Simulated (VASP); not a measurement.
All values below come from r2SCAN+rVV10, VASP's PBE PAW potentials (set 64) (plane waves; VASP 6.6.1).

VASP ran on this input.

**POSCAR**
```
P
1
    1.6544516334    -5.2941554466     0.0000000000
    1.6544516334     5.2941554466    -0.0000000000
    0.0000000000    -0.0000000000     4.4745878464
P
4
Direct
  0.9008343310   0.0991656690   0.0863456117
  0.5991656690   0.4008343310   0.5863456117
  0.0991656690   0.9008343310   0.9136543883
  0.4008343310   0.5991656690   0.4136543883
```

**INCAR**
```
# general
SYSTEM  =P
PREC    =Accurate
ENCUT   =400
LREAL   =.FALSE.
LASPH   =.TRUE.

# electronic loop
EDIFF   =1E-6
NELM    =100
ALGO    =Normal
LMIXTAU =.TRUE.

# smearing
ISMEAR  =0
SIGMA   =0.05

# functional
METAGGA =R2SCAN
LUSE_VDW=.TRUE.
BPARAM  =11.95
CPARAM  =0.0093

# ions
IBRION  =2
NSW     =60
ISIF    =3
EDIFFG  =-0.02

# output
LWAVE   =.FALSE.
LCHARG  =.FALSE.
```

File KPOINTS:
```
Automatic mesh
0
Gamma
6 6 5
0 0 0
```

POTCAR, in this order: P (PBE.64 set). Program: vasp_std.

Question: Estimate the energy per atom (σ→0) and band gap (on the k-mesh).

Answer: 
The energy per atom (σ→0) is -8.894 eV/atom and the band gap (on the k-mesh) is 0.02 eV.

**OSZICAR**
```
...
       N       E                     dE             d eps       ncg     rms          rms(c)
DAV:   1    -0.355767764531E+02   -0.32628E-03   -0.13920E-02  1098   0.678E-01    0.563E-02
DAV:   2    -0.355767803233E+02   -0.38702E-05   -0.73394E-04  1446   0.199E-01    0.286E-02
DAV:   3    -0.355767502631E+02    0.30060E-04   -0.76605E-05  1334   0.580E-02    0.111E-02
DAV:   4    -0.355767547236E+02   -0.44605E-05   -0.17273E-05  1338   0.326E-02    0.601E-03
DAV:   5    -0.355767533895E+02    0.13341E-05   -0.26722E-06  1008   0.135E-02    0.346E-03
DAV:   6    -0.355767538402E+02   -0.45071E-06   -0.36516E-06  1098   0.149E-02
   4 F= -.35576754E+02 E0= -.35576603E+02  d E =-.303910E-03
```

The structure comes from a measured P entry (Cmce) of the Crystallography Open Database, whose conditions weren't checked. This run relaxes it. Symmetry was kept, so distortions that lower it aren't found. The start is the result of an earlier pass.
